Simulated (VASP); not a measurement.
VASP runs on NiSi$_{2}$ (fluorite) share one base input (LDA (Ceperley-Alder, Perdew-Zunger), plane waves, VASP's LDA PAW potentials (set 64)) and change the settings named in each case.

**POSCAR**
```
NiSi2
2.7050
  0.0000000000   1.0000000000   1.0000000000
  1.0000000000   0.0000000000   1.0000000000
  1.0000000000   1.0000000000   0.0000000000
Si Ni
2 1
Direct
  0.2500000000   0.2500000000   0.2500000000
  0.7500000000   0.7500000000   0.7500000000
  0.0000000000   0.0000000000   0.0000000000
```

File KPOINTS:
```
Automatic mesh
0
Gamma
8 8 8
0 0 0
```

**INCAR**
```
! general
SYSTEM  = NiSi2
PREC    = Accurate
ENCUT   = 550
LREAL   = .False.
LASPH   = .True.

! electronic loop
EDIFF   = 1E-7
NELM    = 100
ALGO    = Normal
LMAXMIX = 4

! smearing
ISMEAR  = 1
SIGMA   = 0.1

! ions
ISIF    = 2

! output
LWAVE   = .False.
LCHARG  = .False.
```

POTCAR, in this order: Si Ni (LDA.64 set). Program: vasp_std.

| change | P (GPa) | electronic steps |
|---|---|---|
| base run | -5.05 | 16 |
| NBANDS = 10, NEDOS = 601 | -5.12 | 15 |
| NBANDS = 11, NEDOS = 601 | -5.12 | 15 |
| NBANDS = 13, NEDOS = 601 | -5.05 | 16 |
| NBANDS = 17, NEDOS = 601 | -5.02 | 15 |
| NBANDS = 25, NEDOS = 601 | -5.03 | 15 |
| NBANDS = 41, NEDOS = 601 | -5.07 | 14 |
| NBANDS = 73, NEDOS = 601 | -5.04 | 15 |
| NBANDS = 137, NEDOS = 601 | -5.14 | 14 |

The compound is NiSi2 in the fluorite structure. The cell was not relaxed at this level. The pressures scatter between -5.02 and -5.14 GPa with no trend in NBANDS, so these small differences are numerical scatter and not a physical effect of the number of bands. The run is not spin-polarised, so no magnetic state was tried.
